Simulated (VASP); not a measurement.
A convergence study with VASP on MnAs (NiAs type): one setting is varied, all else stays as given below, so the limit is that of these other settings.

```xyz
4
Lattice="1.8600 -3.2216 0.0000 1.8600 3.2216 0.0000 0.0000 0.0000 5.7000" Properties=species:S:1:pos:R:3 pbc="T T T"
Mn     0.0000     0.0000     2.8500
Mn     0.0000     0.0000     0.0000
As     1.8600     1.0739     1.4250
As     1.8600    -1.0739     4.2750
```
Starting moments (μB, in the order of the record's atoms Mn Mn As As): 3.6 3.6 0.0 0.0.

All values below come from PBE GGA, VASP's PBE PAW potentials (set 64) (plane waves; VASP 6.6.1). The tightest run used: 550 eV cut-off, 19×19×10 Γ-centred mesh, first-order Methfessel-Paxton smearing of 0.10 eV, potentials Mn_pv As.

The moments were started parallel, and other spin orders were not tried in this run.

```json
[
 {"setting": "1×1×1 mesh", "E (eV/atom)": "-4.5549", "pressure (GPa)": "-11.00", "moment (μB)": "4.635", "irreducible k-points": "1"},
 {"setting": "2×2×1 mesh", "E (eV/atom)": "-7.1214", "pressure (GPa)": "-5.71", "moment (μB)": "6.500", "irreducible k-points": "2"},
 {"setting": "3×3×2 mesh", "E (eV/atom)": "-7.0323", "pressure (GPa)": "-5.66", "moment (μB)": "6.017", "irreducible k-points": "6"},
 {"setting": "4×4×2 mesh", "E (eV/atom)": "-7.0569", "pressure (GPa)": "-6.51", "moment (μB)": "5.812", "irreducible k-points": "8"},
 {"setting": "5×5×3 mesh", "E (eV/atom)": "-7.0469", "pressure (GPa)": "-2.86", "moment (μB)": "6.558", "irreducible k-points": "10"},
 {"setting": "6×6×3 mesh", "E (eV/atom)": "-7.0389", "pressure (GPa)": "-3.53", "moment (μB)": "6.326", "irreducible k-points": "14"}
]
```

Question: These are the cheaper rows. Estimate the results at 19×19×10 mesh, and how far the last row shown lies from them.

Answer: 
| quantity | tightest run | last row shown is off by |
|---|---|---|
| E (eV/atom) | -7.0536 | 0.0147 |
| pressure (GPa) | -3.80 | 0.27 |
| moment (μB) | 6.304 | 0.022 |

Left out are rungs that failed or repeat a setting and relaxations that didn't move; long series are thinned to 24 rows.

The compound is MnAs in the NiAs type structure. The cell was not relaxed at this level.
